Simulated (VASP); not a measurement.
Calculation: rev-vdW-DF2, VASP's PBE PAW potentials (set 64) (plane waves; VASP).

Input for VASP

### INCAR
```
SYSTEM = GaSb
PREC = Accurate; ENCUT = 520; LREAL = .FALSE.
LASPH = .TRUE.; ICHARG = 11
EDIFF = 1E-7; NELM = 100; ALGO = Normal
LMAXMIX = 4
ISMEAR = 0; SIGMA = 0.05
GGA = MK; LUSE_VDW = .TRUE.; AGGAC = 0.0
PARAM1 = 0.1234568; PARAM2 = 0.7114; ZAB_VDW = -1.8867
LWAVE = .FALSE.; LCHARG = .FALSE.; LORBIT = 11
```

File POSCAR:
```
GaSb
1.0
  0.0000000000   3.0883732542   3.0883732542
  3.0883732542   0.0000000000   3.0883732542
  3.0883732542   3.0883732542   0.0000000000
Ga Sb
1 1
Direct
  0.0000000000   0.0000000000   0.0000000000
  0.2500000000   0.2500000000   0.2500000000
```

File KPOINTS:
```
k-points along high-symmetry lines
15
Line-mode
Reciprocal
  0.000000   0.000000   0.000000 ! GAMMA
 -0.500000  -0.500000   0.000000 ! X

 -0.500000  -0.500000   0.000000 ! X
 -0.375000  -0.375000   0.250000 ! U

 -0.375000  -0.000000   0.375000 ! K
  0.000000   0.000000   0.000000 ! GAMMA

  0.000000   0.000000   0.000000 ! GAMMA
 -0.000000  -0.000000   0.500000 ! L

 -0.000000  -0.000000   0.500000 ! L
 -0.500000  -0.250000   0.250000 ! W

 -0.500000  -0.250000   0.250000 ! W
 -0.500000  -0.500000   0.000000 ! X
```

POTCAR, in this order: Ga_d Sb (PBE.64 set). Program: vasp_std. Read from the step before: CHGCAR.

The resulting files:

File OSZICAR:
```
       N       E                     dE             d eps       ncg     rms          rms(c)
DAV:   1     0.828208308970E+02    0.82821E+02   -0.88080E+03  2340   0.167E+03
DAV:   2     0.476206308392E+01   -0.78059E+02   -0.75840E+02  2550   0.313E+02
DAV:   3    -0.102338864017E+01   -0.57855E+01   -0.56685E+01  2965   0.724E+01
DAV:   4    -0.113202237507E+01   -0.10863E+00   -0.10688E+00  2767   0.108E+01
DAV:   5    -0.113491515039E+01   -0.28928E-02   -0.28925E-02  2954   0.158E+00
DAV:   6    -0.113505394136E+01   -0.13879E-03   -0.13879E-03  3281   0.302E-01
DAV:   7    -0.113505496262E+01   -0.10213E-05   -0.10210E-05  3032   0.244E-02
DAV:   8    -0.113505498291E+01   -0.20288E-07   -0.20292E-07  2228   0.330E-03
   1 F= -.11350550E+01 E0= -.11335637E+01  d E =-.298262E-02
```

File OUTCAR:
```
 val. band max:        4.4897567808   @ k =   0.0000   0.0000   0.0000

 cond. band min:       4.7588480640   @ k =   0.0000   0.0000   0.5000



 k-point     1 :       0.0000    0.0000    0.0000
  band No.  band energies     occupation
      1     -10.5669      2.00000
      2     -10.5669      2.00000
      3     -10.5669      2.00000
      4     -10.5217      2.00000
      5     -10.5217      2.00000
      6      -6.8245      2.00000
      7       4.2043      2.00000
      8       4.4898      1.43187
      9       4.4898      1.43187
     10       4.4898      1.43184
     11       7.2494      0.00000
     12       7.2494      0.00000
     13       7.2494      0.00000

 k-point     2 :      -0.0357   -0.0357    0.0000
  band No.  band energies     occupation
      1     -10.5675      2.00000
      2     -10.5667      2.00000
      3     -10.5667      2.00000
      4     -10.5218      2.00000
      5     -10.5217      2.00000
      6      -6.8076      2.00000
      7       3.7532      2.00000
      8       4.4194      1.98959
      9       4.4194      1.98959
     10       4.9283      0.00000
     11       7.1928      0.00000
     12       7.3415      0.00000
     13       7.3415      0.00000

 k-point     3 :      -0.0714   -0.0714    0.0000
  band No.  band energies     occupation
      1     -10.5692      2.00000
      2     -10.5659      2.00000
      3     -10.5659      2.00000
      4     -10.5221      2.00000
      5     -10.5215      2.00000
      6      -6.7569      2.00000
      7       3.1832      2.00000
      8       4.2331      2.00000
      9       4.2331      2.00000
     10       5.4496      0.00000
     11       7.0538      0.00000
     12       7.5929      0.00000
     13       7.5929      0.00000

 k-point     4 :      -0.1071   -0.1071    0.0000
  band No.  band energies     occupation
      1     -10.5718      2.00000
      2     -10.5646      2.00000
      3     -10.5646      2.00000
      4     -10.5226      2.00000
...
```

The density is held fixed in this step, so its total energy and stress have no physical meaning. Unless said otherwise, spin-orbit coupling is left out, though it shifts the bands of the heavy elements here.

The compound is GaSb in the zinc blende structure. It was relaxed first. At this level it comes out without a gap, though real GaSb is a semiconductor: at Γ the s-like conduction level (band 7) has fallen below the threefold p-like level (bands 8 to 10), which is only partly filled. The band edges printed at the top of OUTCAR therefore don't give a gap.
